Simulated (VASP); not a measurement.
The system is WBr6.

```
CELL_PARAMETERS angstrom
6.88240 0.00000 0.00000
0.00000 6.88240 0.00000
0.00000 0.00000 5.16596
ATOMIC_POSITIONS crystal
W 0.00000 0.00000 0.50000
Br 0.32750 0.32750 0.00000
Br 0.67250 0.67250 0.00000
Br 0.67250 0.32750 0.00000
Br 0.32750 0.67250 0.00000
Br 0.00000 0.00000 0.00000
Br 0.50000 0.50000 0.50000
```

The cell was built by a generator and needn't be a form met in nature.

```yaml
Program: VASP 6.6.1
Task: relaxation of cell and atoms
Functional: PBE
Potentials_or_basis: VASP PAW PBE potentials, release 64 (W_sv, Br)
Cutoff: 520 eV
k_mesh: 2 × 2 × 3
Occupations: gaussian, width 0.15 eV
Spin: no spin polarisation
```

At the start: pressure 7.4 GPa; volume 34.96 Å³/atom.

Task: How do energy, volume and symmetry change on relaxing?

Result: Over 15 steps the energy falls by 558.8 meV/atom and the volume is 37.52 Å³/atom (+7.3 %); space group P4/mmm (No. 123, to 0.05 Å).

Step by step:
```csv
step,energy change (eV),largest force (eV/Å),pressure (GPa),volume (Å³)
1,0.0000,3.6810,7.40,244.70
2,-2.3442,0.2506,-1.74,305.53
3,-2.3470,0.2311,-1.81,306.98
4,-3.0742,0.5547,-0.91,292.82
5,-3.2220,0.6728,0.34,285.39
6,-3.2220,0.7115,0.37,284.47
7,-3.3264,0.5833,0.21,285.34
8,-3.4373,0.4074,0.17,287.15
9,-3.5412,0.3543,-0.43,288.43
10,-3.6231,0.2839,-1.21,290.26
11,-3.6352,0.2696,-1.57,291.07
12,-3.7308,0.2578,-1.46,284.24
13,-3.8817,0.0192,-0.44,264.31
14,-3.8821,0.0240,-0.56,266.01
15,-3.9113,0.0512,0.08,262.63
```

Final structure:
```yaml
crystal:
  lattice:
    - [7.58644, 0.00000, 0.00000]
    - [0.00000, 7.58644, 0.00000]
    - [0.00000, 0.00000, 4.56317]
  atoms:
    - { symbol: W, position: [0.00000, 0.00000, 0.50000] }
    - { symbol: Br, position: [0.26724, 0.26724, 0.00000] }
    - { symbol: Br, position: [0.73276, 0.73276, 0.00000] }
    - { symbol: Br, position: [0.73276, 0.26724, 0.00000] }
    - { symbol: Br, position: [0.26724, 0.73276, 0.00000] }
    - { symbol: Br, position: [0.00000, 0.00000, 0.00000] }
    - { symbol: Br, position: [0.50000, 0.50000, 0.50000] }
```

Caveat: the k mesh is coarse (spacing up to 0.46 Å⁻¹), so the values aren't converged.

Timing: the PBE cell relaxation behind this (7 atoms in its input) took 7.3 min of wall time on one MPI rank of Intel Xeon Platinum 8488C (Sapphire Rapids). Launch command: `mpirun -np 1 vasp_std > vasp.out`. The host was shared with other jobs, which can slow a run.
